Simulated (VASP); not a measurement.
# LaP (Fm-3m) in VASP: a series of runs

Runs on LaP. Level: PBE. Tasks: single point.

All numbers are computed with VASP 6.6.1; they aren't measurements. Logs are shortened: lines on timing, memory, paths and dates and some standing lists are left out, and cuts for length are marked.

### Step 1. The crystal as given

Symmetry: Fm-3m, No. 225, cubic system. The conventional cell has a = 6.075 Å, b = 6.075 Å, c = 6.075 Å, α = 90.00°, β = 90.00°, γ = 90.00°. Around La (site symmetry m-3m) lie 6 P at 3.04 Å. P (site symmetry m-3m) is surrounded by 6 La at 3.04 Å.

The cell was built by a generator and needn't be a form met in nature.

### Step 2. Single point, PBE

INCAR

```
SYSTEM = LaP
PREC = Accurate
ENCUT = 520
EDIFF = 1E-6
ISMEAR = -1
SIGMA = 0.02
LREAL = .FALSE.
LASPH = .TRUE.
NELM = 100
ALGO = Normal
ISIF = 2
LWAVE = .FALSE.
LCHARG = .FALSE.
GGA = PE
NBANDS = 15
```

KPOINTS

```
regular mesh
0
G
  6 6 6
  0 0 0
```

POSCAR

```
LaP
1.0
    0.0000000000      3.0374441023      3.0374441023
    3.0374441023      0.0000000000      3.0374441023
    3.0374441023      3.0374441023      0.0000000000
La P
1 1
Direct
    0.0000000000      0.0000000000      0.0000000000
    0.5000000000      0.5000000000      0.5000000000
```

Potentials or basis: VASP PAW PBE potentials, release 64 (La, P).

Launch:

```bash
cat potpaw_PBE.64/La/POTCAR potpaw_PBE.64/P/POTCAR > POTCAR
mpirun -np 1 vasp_std > vasp.out
```

OUTCAR:

```text
SYSTEM = LaP
   PREC = Accurate
   ENCUT = 520
   EDIFF = 1E-6
   ISMEAR = -1
   LREAL = .FALSE.
   LASPH = .TRUE.
   NELM = 100
   ISIF = 2
   GGA = PE

 ion  position               nearest neighbor table
   1  0.000  0.000  0.000-   2 3.04   2 3.04   2 3.04   2 3.04   2 3.04   2 3.04
   2  0.500  0.500  0.500-   1 3.04   1 3.04   1 3.04   1 3.04   1 3.04   1 3.04

  LATTYP: Found a face centered cubic cell.
 ALAT       =     6.0748882046

  Lattice vectors:

 A1 = (   0.0000000000,   3.0374441023,   3.0374441023)
 A2 = (   3.0374441023,   0.0000000000,   3.0374441023)
 A3 = (   3.0374441023,   3.0374441023,   0.0000000000)

Analysis of symmetry for initial positions (statically):
=====================================================================
 Subroutine PRICEL returns:
 Original cell was already a primitive cell.

 Routine SETGRP: Setting up the symmetry group for a
 face centered cubic supercell.

 Subroutine GETGRP returns: Found 48 space group operations
 (whereof 48 operations were pure point group operations)
 out of a pool of 48 trial point group operations.

The static configuration has the point symmetry O_h .

Analysis of symmetry for dynamics (positions and initial velocities):
=====================================================================
 Subroutine PRICEL returns:
 Original cell was already a primitive cell.

 Routine SETGRP: Setting up the symmetry group for a
 face centered cubic supercell.

 Subroutine GETGRP returns: Found 48 space group operations
 (whereof 48 operations were pure point group operations)
 out of a pool of 48 trial point group operations.

The dynamic configuration has the point symmetry O_h .

 Subroutine INISYM returns: Found 48 space group operations
 (whereof 48 operations are pure point group operations),
 and found     1 'primitive' translations

----------------------------------------------------------------------------------------

                                     Primitive cell

  volume of cell :      56.0473

  direct lattice vectors                    reciprocal lattice vectors
     0.000000000  3.037444102  3.037444102    -0.164612083  0.164612083  0.164612083
     3.037444102  0.000000000  3.037444102     0.164612083 -0.164612083  0.164612083
     3.037444102  3.037444102  0.000000000     0.164612083  0.164612083 -0.164612083

  length of vectors
     4.295594644  4.295594644  4.295594644     0.285116491  0.285116491  0.285116491

  position of ions in fractional coordinates (direct lattice)
     0.000000000  0.000000000  0.000000000
     0.500000000  0.500000000  0.500000000

  ion indices of the primitive-cell ions
   primitive index   ion index
                 1           1
                 2           2

----------------------------------------------------------------------------------------

 KPOINTS: regular mesh

Automatic generation of k-mesh.
 Grid dimensions read from file:
 generate k-points for:    6    6    6

 Generating k-lattice:

  Cartesian coordinates                     Fractional coordinates (reciprocal lattice)
    -0.027435347  0.027435347  0.027435347     0.166666667  0.000000000  0.000000000
     0.027435347 -0.027435347  0.027435347     0.000000000  0.166666667  0.000000000
     0.027435347  0.027435347 -0.027435347     0.000000000  0.000000000  0.166666667

  Length of vectors
     0.047519415  0.047519415  0.047519415

  Shift w.r.t. Gamma in fractional coordinates (k-lattice)
     0.000000000  0.000000000  0.000000000

 Subroutine IBZKPT returns following result:
 ===========================================

 Found     16 irreducible k-points:

 Following reciprocal coordinates:
            Coordinates               Weight
  0.000000  0.000000  0.000000      1.000000
  0.166667  0.000000  0.000000      8.000000
  0.333333  0.000000  0.000000      8.000000
  0.500000  0.000000  0.000000      4.000000
  0.166667  0.166667  0.000000      6.000000
  0.333333  0.166667  0.000000     24.000000
[... 8 lines left out ...]
 -0.333333  0.333333  0.166667     24.000000
 -0.333333  0.500000  0.166667     12.000000
   k-points           NKPTS =     16   k-points in BZ     NKDIM =     16   number of bands    NBANDS=     15
   number of dos      NEDOS =    301   number of ions     NIONS =      2
   total plane-waves  NPLWV =  32768
   dimension x,y,z NGX =    32 NGY =   32 NGZ =   32
   dimension x,y,z NGXF=    64 NGYF=   64 NGZF=   64
   ions per type =               1   1
   NGX,Y,Z   is equivalent  to a cutoff of  12.38, 12.38, 12.38 a.u.
   NGXF,Y,Z  is equivalent  to a cutoff of  24.77, 24.77, 24.77 a.u.
 SYSTEM =  LaP
   PREC   = accura    normal or accurate (medium, high low for compatibility)
   ISTART =      0    job   : 0-new  1-cont  2-samecut
   ICHARG =      2    charge: 1-file 2-atom 10-const
   ISPIN  =      1    spin polarized calculation?
   LNONCOLLINEAR =      F non collinear calculations
   LSORBIT =      F    spin-orbit coupling
   LASPH  =      T    aspherical Exc in radial PAW
   ENCUT  =  520.0 eV  38.22 Ry    6.18 a.u.   7.99  7.99  7.99*2*pi/ulx,y,z
   NELM   =    100;   NELMIN=  2; NELMDL= -5     # of ELM steps
   EDIFF  = 0.1E-05   stopping-criterion for ELM
   LREAL  =      F    real-space projection
   EDIFFG = 0.1E-04   stopping-criterion for IOM
   NSW    =      0    number of steps for IOM
   IBRION =     -1    ionic relax: 0-MD 1-quasi-New 2-CG
   NFREE  =      0    steps in history (QN), initial steepest desc. (CG)
   ISIF   =      2    stress and relaxation
   ISYM   =      2    0-nonsym 1-usesym 2-fastsym
   POTIM  = 0.5000    time-step for ionic-motion
   TEBEG  =    0.0;   TEEND  =   0.0 temperature during run
   PSTRESS=    0.0 pullay stress
   NELECT =      16.0000    total number of electrons
   NUPDOWN=      -1.0000    fix difference up-down
   EMIN   =  10.00;   EMAX   =-10.00  energy-range for DOS
   EFERMI =   0.00;   METHOD = LEGACY
   ISMEAR =    -1;   SIGMA  =   0.02  broadening in eV -4-tet -1-fermi 0-gaus
   EFERMI_NEDOS =   21; number of points for ismear=-14 and -15
   IALGO  =     38    algorithm
   IMIX   =      4    mixing-type and parameters
     AMIX     =   0.40;   BMIX     =  1.00
     AMIX_MAG =   1.60;   BMIX_MAG =  1.00
  volume/ion in A,a.u.               =      28.02       189.11
  Fermi-wavevector in a.u.,A,eV,Ry     =   1.077945  2.037020 15.809494  1.161965
  Thomas-Fermi vector in A             =   2.213870
   LORBIT       =      0    0 simple, 1 ext, 2 COOP (PROOUT), +10 PAW based schemes
   GGA     = PE    functional components
   LHFCALC =     F    Hartree Fock is set to
   AEXX    =    0.0000 exact exchange contribution
   IVDW    =     0    specifies the selected vdW correction
   LEPSILON=     F    determine dielectric tensor
   LRPA    =     F    only Hartree local field effects (RPA)
 non-spin polarized calculation
  energy-cutoff  :      520.00
  volume of cell :       56.05
 maximum number of plane-waves:      1527
   NGX = 15   NGY = 15   NGZ = 15

 number of electron      15.9999999 magnetization

 Free energy of the ion-electron system (eV)
  ---------------------------------------------------
  ext. energy  EPLUGINS =         0.00000000
  ---------------------------------------------------
  free energy    TOTEN  =       -13.44198646 eV

  energy without entropy =      -13.44174998  energy(sigma->0) =      -13.44186822

 E-fermi :   6.2761     XC(G=0):  -9.5971

 val. band max:        6.2188326480   @ k =   0.5000   0.5000   0.0000
 cond. band min:       6.3332314692   @ k =   0.0000   0.0000   0.0000
 fundamental gap:      0.1143988212
 Fermi energy:         6.2761140342

 k-point     1 :       0.0000    0.0000    0.0000
  band No.  band energies     occupation
      1     -25.6159      2.00000
      2      -9.1373      2.00000
      3      -9.1373      2.00000
      4      -9.1373      2.00000
      5      -2.8711      2.00000
      6       6.3332      0.10876
      7       6.3332      0.10876
      8       6.3332      0.10875
      9       8.0439      0.00000
     10       8.0439      0.00000
     11       8.0439      0.00000
     12       8.8337      0.00000
     13       8.8581      0.00000
     14       8.8581      0.00000
     15       9.3558      0.00000

 k-point     2 :       0.1667    0.0000    0.0000
  band No.  band energies     occupation
      1     -25.6053      2.00000
      2      -9.3078      2.00000
      3      -9.1491      2.00000
      4      -9.1491      2.00000
      5      -2.5410      2.00000
      6       5.2951      2.00000
      7       5.6965      2.00000
      8       5.6965      2.00000
      9       8.0538      0.00000
     10       8.3693      0.00000
     11       8.3693      0.00000
     12       9.0998      0.00000
     13       9.1107      0.00000
     14       9.1107      0.00000
     15       9.3588      0.00000

 k-point     3 :       0.3333    0.0000    0.0000
  band No.  band energies     occupation
      1     -25.5840      2.00000
      2      -9.6167      2.00000
      3      -9.1726      2.00000
      4      -9.1726      2.00000
      5      -1.8560      2.00000
      6       3.8750      2.00000
      7       4.9163      2.00000
      8       4.9163      2.00000
      9       8.3685      0.00000
     10       8.8432      0.00000
     11       8.8432      0.00000
     12       9.2048      0.00000
     13       9.2048      0.00000
     14       9.2727      0.00000
     15       9.3649      0.00000

 k-point     4 :       0.5000    0.0000    0.0000
  band No.  band energies     occupation
      1     -25.5733      2.00000
      2      -9.7584      2.00000
      3      -9.1842      2.00000
      4      -9.1842      2.00000
      5      -1.4802      2.00000
      6       3.2589      2.00000
      7       4.6255      2.00000
      8       4.6255      2.00000
      9       8.6930      0.00000
     10       8.9598      0.00000
     11       8.9598      0.00000
     12       9.2223      0.00000
     13       9.2223      0.00000
     14       9.3067      0.00000
     15       9.3680      0.00000
[... 163 lines left out ...]
 k-point    14 :       0.5000    0.3333    0.1667
  band No.  band energies     occupation
      1     -25.5702      2.00000
      2      -9.5659      2.00000
      3      -9.3365      2.00000
      4      -9.2390      2.00000
      5      -2.0191      2.00000
      6       4.1901      2.00000
      7       5.0413      2.00000
      8       5.3907      2.00000
      9       7.8323      0.00000
     10       8.9721      0.00000
     11       9.0501      0.00000
     12       9.1087      0.00000
     13       9.2020      0.00000
     14       9.2772      0.00000
     15       9.3537      0.00000

 k-point    15 :      -0.3333    0.3333    0.1667
  band No.  band energies     occupation
      1     -25.5632      2.00000
      2      -9.5760      2.00000
      3      -9.3900      2.00000
      4      -9.2755      2.00000
      5      -1.9736      2.00000
      6       4.2334      2.00000
      7       5.0925      2.00000
      8       5.1182      2.00000
      9       8.4864      0.00000
     10       8.5717      0.00000
     11       9.0890      0.00000
     12       9.1476      0.00000
     13       9.2110      0.00000
     14       9.2870      0.00000
     15       9.3285      0.00000

 k-point    16 :      -0.3333    0.5000    0.1667
  band No.  band energies     occupation
      1     -25.5599      2.00000
      2      -9.5234      2.00000
      3      -9.3868      2.00000
      4      -9.3528      2.00000
      5      -2.2205      2.00000
      6       4.9331      2.00000
      7       5.2388      2.00000
      8       5.3700      2.00000
      9       7.6761      0.00000
     10       8.8910      0.00000
     11       9.1308      0.00000
     12       9.1738      0.00000
     13       9.1990      0.00000
     14       9.2792      0.00000
     15       9.3571      0.00000

------------------------ aborting loop because EDIFF is reached ----------------------------------------

  FORCE on cell =-STRESS in cart. coord.  units (eV):
  Direction    XX          YY          ZZ          XY          YZ          ZX
  --------------------------------------------------------------------------------------
  -------------------------------------------------------------------------------------
  Total       -0.3009921     -0.3009921     -0.3009921      0.0000000      0.0000000     -0.0000000
  in kB       -8.6042061     -8.6042061     -8.6042061      0.0000000      0.0000000     -0.0000000
  external PRESSURE =      -8.6042061 kB  Pullay stress =       0.0000000 kB

 VOLUME and BASIS-vectors are now :
 -----------------------------------------------------------------------------
  energy-cutoff  :      520.00
  volume of cell :       56.05
      direct lattice vectors                 reciprocal lattice vectors
     0.000000000  3.037444102  3.037444102    -0.164612083  0.164612083  0.164612083
     3.037444102  0.000000000  3.037444102     0.164612083 -0.164612083  0.164612083
     3.037444102  3.037444102  0.000000000     0.164612083  0.164612083 -0.164612083

 POSITION                                       TOTAL-FORCE (eV/Angst)
 -----------------------------------------------------------------------------------
      0.00000      0.00000      0.00000        -0.000000      0.000000     -0.000000
      3.03744      3.03744      3.03744         0.000000     -0.000000      0.000000
 -----------------------------------------------------------------------------------
    total drift:                                0.000000     -0.000000     -0.000000

  FREE ENERGIE OF THE ION-ELECTRON SYSTEM (eV)
  ---------------------------------------------------
  free  energy   TOTEN  =       -13.4419864636 eV

  energy  without entropy=      -13.4417499824  energy(sigma->0) =      -13.44186822
```

Run time: 18 s. Hardware: 1 thread of Intel Xeon Platinum 8259CL at 2.50GHz (Skylake/Cascade Lake), shared host; peak memory 0.18 GiB.

Results:

* Free energy: -13.4420 eV
* Pressure: -0.9 GPa
* Band gap on the k mesh: none (metal or under the smearing width)

Spin-orbit coupling is left out, which matters for the levels of La.

[end of part 1 of 2]
